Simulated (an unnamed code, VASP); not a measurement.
# Mo39W (Sigma9 (221)[1-10] symmetric tilt boundary in Mo): VASP beside the unnamed code, part 2 of 2

Aim: how closely do two programs agree when they are given the same cell, functional and k mesh? Of the first pair: The structure shown is the start of the unnamed-code relaxation below; VASP solves that cell, so the two are compared at the walk's first step.

VASP 6.6.1 and the unnamed code.

So far. Step 4 (Differences): The forces differ by 8.6 meV/Å r.m.s., which is 27.0 % of the r.m.s. force of 0.032 eV/Å (both taken over all components). Step 5 (unnamed code: relaxation, PBE): This is the run of step 2 again, met here at its other cell.

**6. VASP: single point, PBE, relaxed atoms in a fixed cell, pair 2**

Level of this step: PBE; plane waves and PAW (Mo_sv, W) (VASP).

The same cell, functional, mesh and smearing now go to VASP, with its own data sets.

File INCAR:

```
SYSTEM = Mo39W
PREC = Accurate
ENCUT = 520
EDIFF = 1E-06
NELM = 120
ISMEAR = -1
SIGMA = 0.1
LREAL = Auto
ALGO = Normal
GGA = PE
NBANDS = 320
LASPH = .TRUE.
LORBIT = 11
LWAVE = .FALSE.
LCHARG = .FALSE.
ISIF = 2
GGA_COMPAT = .FALSE.
KPAR = 4
```

File POSCAR:

```
Mo39W
1.0
    7.0659700000      0.0000000000      0.0000000000
    5.6527800000      4.2395800000      0.0000000000
    0.0000000000      0.0000000000     21.9666700000
Mo W
39 1
Direct
    0.7595100000      0.7807200000      0.0039400000
    0.1653200000      0.1761900000      0.0196300000
    0.5677400000      0.5436200000      0.0510200000
    0.9468500000      0.9426100000      0.0696300000
    0.3295800000      0.3378300000      0.0923500000
    0.7191700000      0.7289100000      0.1209500000
    0.1148300000      0.1087300000      0.1436000000
    0.5004800000      0.4992400000      0.1675900000
    0.8890700000      0.8898100000      0.1907800000
    0.2748300000      0.2806200000      0.2155900000
    0.6673800000      0.6658300000      0.2401300000
    0.0532900000      0.0567100000      0.2649100000
    0.4419200000      0.4472500000      0.2880400000
    0.8275100000      0.8374700000      0.3122800000
    0.2230400000      0.2173700000      0.3348900000
    0.6120200000      0.6089300000      0.3636400000
    0.9949500000      0.0045800000      0.3864700000
    0.7773600000      0.7712000000      0.4360000000
    0.1836600000      0.1663600000      0.4525000000
    0.2600400000      0.7804000000      0.9522400000
    0.6660500000      0.1756600000      0.9366300000
    0.0685100000      0.5429700000      0.9052600000
    0.4478800000      0.9417500000      0.8866500000
    0.8306100000      0.3369400000      0.8637900000
    0.2206000000      0.7275500000      0.8353100000
    0.6163800000      0.1073400000      0.8126400000
    0.0021200000      0.4976200000      0.7887000000
    0.3908800000      0.8881200000      0.7653800000
    0.7769400000      0.2786500000      0.7406200000
    0.1695400000      0.6636600000      0.7160700000
    0.5554500000      0.0543300000      0.6913500000
    0.9441500000      0.4448900000      0.6680200000
    0.3300300000      0.8350500000      0.6440100000
    0.7259000000      0.2149900000      0.6215400000
    0.1160000000      0.6053700000      0.5930300000
    0.4980400000      0.0007400000      0.5701500000
    0.8778200000      0.3996600000      0.5514000000
    0.2809200000      0.7657800000      0.5193500000
    0.6864700000      0.1620500000      0.5048100000
    0.3760300000      0.4013700000      0.4048300000
```

File KPOINTS:

```
Automatic mesh
0
Gamma
4 4 1
0 0 0
```

Potentials, in the order of the species: Mo_sv and W (PBE family, release 64).

On the command line:

```bash
$ mpirun -np 4 vasp_std
```

What it wrote:

```text
[... set-up lines as in an earlier step ...]
 entering main loop
       N       E                     dE             d eps       ncg     rms          rms(c)
DAV:   1     0.751483739246E+04    0.75148E+04   -0.34329E+05  6488   0.182E+03
DAV:   2    -0.596114754377E+02   -0.75744E+04   -0.74094E+04  6680   0.584E+02
DAV:   3    -0.438606312731E+03   -0.37899E+03   -0.36226E+03  8792   0.115E+02
DAV:   4    -0.455837417367E+03   -0.17231E+02   -0.16656E+02  7904   0.177E+01
[...]
DAV:  22    -0.431237567323E+03   -0.21894E-05   -0.23494E-05  7328   0.141E-02    0.133E-02
DAV:  23    -0.431237566003E+03    0.13192E-05   -0.18349E-05  6792   0.121E-02    0.708E-03
DAV:  24    -0.431237565381E+03    0.62239E-06   -0.28115E-06  5280   0.497E-03
   1 F= -.43123757E+03 E0= -.43077534E+03  d E =-.924442E+00
```

Parts of OUTCAR (step 6):

```text
  Total      -10.5352795     -4.9039323    -16.8592509      0.6260856     -0.3784204      0.0884698
  in kB      -25.6506158    -11.9397764    -41.0478115      1.5243527     -0.9213534      0.2154004
  external PRESSURE =     -26.2127346 kB  Pullay stress =       0.0000000 kB

 POSITION                                       TOTAL-FORCE (eV/Angst)
 -----------------------------------------------------------------------------------
      9.77991      3.30992      0.08655        -0.007911      0.015680      0.003332
      2.16411      0.74697      0.43121        -0.010621     -0.002425     -0.002625
      7.08460      2.30472      1.12074         0.000546     -0.001854      0.000198
     12.01878      3.99627      1.52954         0.008711      0.003994     -0.007776
      4.23848      1.43226      2.02862        -0.000647      0.001597     -0.010270
      9.20200      3.09027      2.65687        -0.005611      0.002599      0.003210
      1.42601      0.46097      3.15441        -0.003276      0.004475     -0.006742
      6.35847      2.11657      3.68139        -0.001828      0.005808     -0.001526
     11.31204      3.77242      4.19080        -0.005863      0.003970      0.009326
      3.52822      1.18971      4.73579         0.009164     -0.001083     -0.000289
      8.47948      2.82284      5.27486        -0.005358     -0.002126      0.006785
      0.69711      0.24043      5.81919         0.000520     -0.005301      0.002372
      5.65080      1.89615      6.32728        -0.007432     -0.004514      0.052528
     10.58119      3.55052      6.85975         0.007669     -0.008828      0.013464
[...]
-----------------------------------------------------------------------------------
    total drift:                               -0.000581      0.003895      0.001342

  FREE ENERGIE OF THE ION-ELECTRON SYSTEM (eV)
  ---------------------------------------------------
  free  energy   TOTEN  =      -431.2375653811 eV

  energy  without entropy=     -430.3131234457  energy(sigma->0) =     -430.77534441

[... 1 part as in an earlier step ...]

[... 1 further part left out ...]
[key lines of the parts left out:]
E-fermi :  11.5516
```

The run ends at a pressure of -2.62 GPa, with forces up to 0.053 eV/Å.

**7. Comparison**

What differs besides the data sets and the points named for the pairs above, as far as they apply: the data sets hold 560 valence electrons in the unnamed code (on its default PAW (the set named soft_2) files) and 552 in VASP. Total energies have different zeros and are not compared.

The largest component of a force difference here is 42 meV/Å.

**8. Summary of results**

| Item | Value |
| --- | --- |
| r.m.s. force difference (single point, PBE, start cell, pair 1) | 8.6 meV/Å |
| r.m.s. force difference (single point, PBE, relaxed atoms in a fixed cell, pair 2) | 8.8 meV/Å |

In words: The r.m.s. force difference is 8.8 meV/Å (single point, PBE, relaxed atoms in a fixed cell, pair 2), within the 12 meV/Å picked in this series as the mark of a large difference. The data sets hold unlike numbers of valence electrons (560 in the unnamed code and 552 in VASP), so part of the differences may come from the potentials. VASP runs on this material, other cells and data sets included, that failed, so that no pair exists: single point, PBE (timeout). How closely two codes agree says nothing of how well the functional describes the real material.

[Lines on the potential files, build, host, timing and source positions are cut from VASP's logs without a mark.]

[Logs are printed without paths, hosts, clocks, repeated set-up lines and the standing remarks that a program may print on its own settings, such as how far it seeks lower states.]

[Hosts, paths, dates, database ids (printed as entryN), source tags and the programs' standing remarks are cut or masked in the printed files.]

[VASP runs that did not converge can be left out without a line of their own.]
